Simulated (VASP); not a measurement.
Output of a VASP run:

### OUTCAR
```
 ion  position               nearest neighbor table
   1  0.500  0.500  0.500-   3 2.90   4 2.90   5 2.90   3 2.90   4 2.90   4 2.90   5 2.90   4 2.90
                             3 2.90   5 2.90   3 2.90   5 2.90   2 3.55   2 3.55   2 3.55   2 3.55
   2  0.000  0.000  0.000-   3 2.05   4 2.05   5 2.05   5 2.05   3 2.05   4 2.05   1 3.55   1 3.55
                             1 3.55   1 3.55   1 3.55   1 3.55   1 3.55   1 3.55
   3  0.000  0.500  0.000-   2 2.05   2 2.05   1 2.90   1 2.90   1 2.90   1 2.90
   4  0.500  0.000  0.000-   2 2.05   2 2.05   1 2.90   1 2.90   1 2.90   1 2.90
   5  0.000  0.000  0.500-   2 2.05   2 2.05   1 2.90   1 2.90   1 2.90   1 2.90
  LATTYP: Found a simple cubic cell.
 ALAT       =     4.0964791643
 Subroutine PRICEL returns:
 Original cell was already a primitive cell.
 Subroutine GETGRP returns: Found 48 space group operations
The static configuration has the point symmetry O_h .
The dynamic configuration has the point symmetry O_h .
 Subroutine INISYM returns: Found 48 space group operations
 Subroutine IBZKPT returns following result:
 Found     20 irreducible k-points:

 Following reciprocal coordinates:
            Coordinates               Weight
  0.000000  0.000000  0.000000      1.000000
  0.166667  0.000000  0.000000      6.000000
  0.333333  0.000000  0.000000      6.000000
  0.500000  0.000000  0.000000      3.000000
  0.166667  0.166667  0.000000     12.000000
  0.333333  0.166667  0.000000     24.000000
  0.500000  0.166667  0.000000     12.000000
  0.333333  0.333333  0.000000     12.000000
  0.500000  0.333333  0.000000     12.000000
  0.500000  0.500000  0.000000      3.000000
  0.166667  0.166667  0.166667      8.000000
  0.333333  0.166667  0.166667     24.000000
  0.500000  0.166667  0.166667     12.000000
  0.333333  0.333333  0.166667     24.000000
  0.500000  0.333333  0.166667     24.000000
  0.500000  0.500000  0.166667      6.000000
  0.333333  0.333333  0.333333      8.000000
  0.500000  0.333333  0.333333     12.000000
  0.500000  0.500000  0.333333      6.000000
  0.500000  0.500000  0.500000      1.000000
   k-points           NKPTS =     20   k-points in BZ     NKDIM =     20   number of bands    NBANDS=     23
   number of dos      NEDOS =    601   number of ions     NIONS =      5
   total plane-waves  NPLWV =  27000
   dimension x,y,z NGX =    30 NGY =   30 NGZ =   30
   dimension x,y,z NGXF=    60 NGYF=   60 NGZF=   60
   ions per type =               1   1   3
   PREC   = accura    normal or accurate (medium, high low for compatibility)
   ISTART =      0    job   : 0-new  1-cont  2-samecut
   ICHARG =      2    charge: 1-file 2-atom 10-const
   ISPIN  =      1    spin polarized calculation?
   LNONCOLLINEAR =      F non collinear calculations
   LSORBIT =      F    spin-orbit coupling
   INIWAV =      1    electr: 0-lowe 1-rand  2-diag
   ENCUT  =  520.0 eV  38.22 Ry    6.18 a.u.   7.62  7.62  7.62*2*pi/ulx,y,z
   NELM   =    100;   NELMIN=  2; NELMDL= -5     # of ELM steps
   EDIFF  = 0.1E-06   stopping-criterion for ELM
   LREAL  =      F    real-space projection
   NLSPLINE    = F    spline interpolate recip. space projectors
   LMAXMIX     =    6 max onsite mixed and CHGCAR
   VOSKOWN=      0    Vosko Wilk Nusair interpolation
   EDIFFG = 0.1E-05   stopping-criterion for IOM
   NSW    =      0    number of steps for IOM
   NBLOCK =      1;   KBLOCK =      1    inner block; outer block
   IBRION =     -1    ionic relax: 0-MD 1-quasi-New 2-CG
   NFREE  =      0    steps in history (QN), initial steepest desc. (CG)
   ISIF   =      2    stress and relaxation
   ISYM   =      2    0-nonsym 1-usesym 2-fastsym
   TEIN   =    0.0    initial temperature
   TEBEG  =    0.0;   TEEND  =   0.0 temperature during run
   SMASS  =  -3.00    Nose mass-parameter (am)
   PSTRESS=    0.0 pullay stress
   NELECT =      38.0000    total number of electrons
   EFERMI =   0.00;   METHOD = LEGACY
   ISMEAR =    -5;   SIGMA  =   0.20  broadening in eV -4-tet -1-fermi 0-gaus
   IALGO  =     38    algorithm
   LDIAG  =      T    sub-space diagonalisation (order eigenvalues)
   IMIX   =      4    mixing-type and parameters
     AMIX     =   0.40;   BMIX     =  1.00
     AMIX_MAG =   1.60;   BMIX_MAG =  1.00
...
```

File OSZICAR:
```
       N       E                     dE             d eps       ncg     rms          rms(c)
DAV:   1     0.231289264198E+03    0.23129E+03   -0.21224E+04   920   0.161E+03
DAV:   2    -0.378966348153E+02   -0.26919E+03   -0.26550E+03  1201   0.369E+02
DAV:   3    -0.509611015654E+02   -0.13064E+02   -0.13046E+02  1375   0.793E+01
DAV:   4    -0.512585140373E+02   -0.29741E+00   -0.29726E+00  1419   0.875E+00
DAV:   5    -0.512630120015E+02   -0.44980E-02   -0.44977E-02  1211   0.850E-01    0.698E+01
DAV:   6    -0.452849031531E+02    0.59781E+01   -0.36641E+01  1102   0.340E+01    0.588E+01
DAV:   7    -0.451574403544E+02    0.12746E+00   -0.21530E+00  1180   0.979E+00    0.323E+01
DAV:   8    -0.451319564044E+02    0.25484E-01   -0.17318E-01  1350   0.376E+00    0.427E+00
DAV:   9    -0.451245817356E+02    0.73747E-02   -0.72868E-02  1183   0.166E+00    0.184E+00
DAV:  10    -0.451239033471E+02    0.67839E-03   -0.76504E-03  1214   0.574E-01    0.108E-01
DAV:  11    -0.451239343353E+02   -0.30988E-04   -0.42081E-04  1195   0.146E-01    0.186E-01
DAV:  12    -0.451239414080E+02   -0.70727E-05   -0.18051E-04  1412   0.913E-02    0.661E-02
DAV:  13    -0.451239431075E+02   -0.16995E-05   -0.13903E-05  1215   0.239E-02    0.175E-02
DAV:  14    -0.451239419193E+02    0.11882E-05   -0.69018E-06  1225   0.185E-02    0.317E-02
DAV:  15    -0.451239417436E+02    0.17573E-06   -0.10185E-06  1164   0.698E-03    0.427E-03
DAV:  16    -0.451239417261E+02    0.17474E-07   -0.76601E-08   852   0.210E-03
   1 F= -.45123942E+02 E0= -.45123942E+02  d E =0.000000E+00
```

File OUTCAR:
```
------------------------ aborting loop because EDIFF is reached ----------------------------------------
  FORCE on cell =-STRESS in cart. coord.  units (eV):
  Direction    XX          YY          ZZ          XY          YZ          ZX
  --------------------------------------------------------------------------------------
  Total       -0.0368618     -0.0368618     -0.0368618      0.0000000      0.0000000     -0.0000000
  in kB       -0.8591228     -0.8591228     -0.8591228      0.0000000      0.0000000     -0.0000000
  external PRESSURE =      -0.8591228 kB  Pullay stress =       0.0000000 kB
  volume of cell :       68.74
      direct lattice vectors                 reciprocal lattice vectors
     4.096479164  0.000000000  0.000000000     0.244112068  0.000000000  0.000000000
     0.000000000  4.096479164  0.000000000     0.000000000  0.244112068  0.000000000
     0.000000000  0.000000000  4.096479164     0.000000000  0.000000000  0.244112068
  FREE ENERGIE OF THE ION-ELECTRON SYSTEM (eV)
  ---------------------------------------------------
  free  energy   TOTEN  =       -45.1239417261 eV

  energy  without entropy=      -45.1239417261  energy(sigma->0) =      -45.12394173

 total charge

# of ion       s       p       d       tot
------------------------------------------
    1        1.993   5.742   0.167   7.902
    2        0.360   6.818   1.617   8.794
    3        1.555   3.493   0.000   5.048
    4        1.555   3.493   0.000   5.048
    5        1.555   3.493   0.000   5.048
--------------------------------------------------
tot          7.018  23.039   1.783  31.840

 Electric field gradients after diagonalization (V/A^2)
 (convention: |V_zz| > |V_xx| > |V_yy|)
----------------------------------------------------------------------
 ion       V_xx      V_yy      V_zz     asymmetry (V_yy - V_xx)/ V_zz
----------------------------------------------------------------------
   1      -0.000    -0.000     0.000       0.763
   2       0.000     0.000    -0.000       0.424
   3      10.945    10.945   -21.890       0.000
   4      10.945    10.945   -21.890       0.000
   5      10.945    10.945   -21.890       0.000
```
(Selected blocks of OUTCAR.)

POSCAR:
```
SrHfO3
1
    4.0964791643     0.0000000000     0.0000000000
    0.0000000000     4.0964791643     0.0000000000
    0.0000000000     0.0000000000     4.0964791643
Sr Hf O
1 1 3
Direct
  0.5000000000   0.5000000000   0.5000000000
  0.0000000000   0.0000000000   0.0000000000
  0.0000000000   0.5000000000   0.0000000000
  0.5000000000   0.0000000000   0.0000000000
  0.0000000000   0.0000000000   0.5000000000
```

Problem. Reconstruct the remaining input files.

Solution. This is not unique; one that fits is the input of the run itself, PBEsol GGA, plane waves, VASP's PBE PAW potentials (set 64).

### INCAR
```
ALGO=Normal
EDIFF=1E-7
ENCUT=520
GGA=PS
ISIF=2
ISMEAR=-5
LASPH=.TRUE.
LCHARG=.TRUE.
LEFG=.TRUE.
LMAXMIX=6
LORBIT=11
LREAL=.FALSE.
LWAVE=.FALSE.
NEDOS=601
NELM=100
PREC=Accurate
SYSTEM=SrHfO3
```

### KPOINTS
```
Automatic mesh
0
Gamma
6 6 6
0 0 0
```

POTCAR, in this order: Sr_sv Hf_pv O (PBE.64 set). Program: vasp_std.

The structure comes from a computed database's SrHfO3 entry (Pm-3m); how it stands against other phases isn't given here. It was relaxed first.
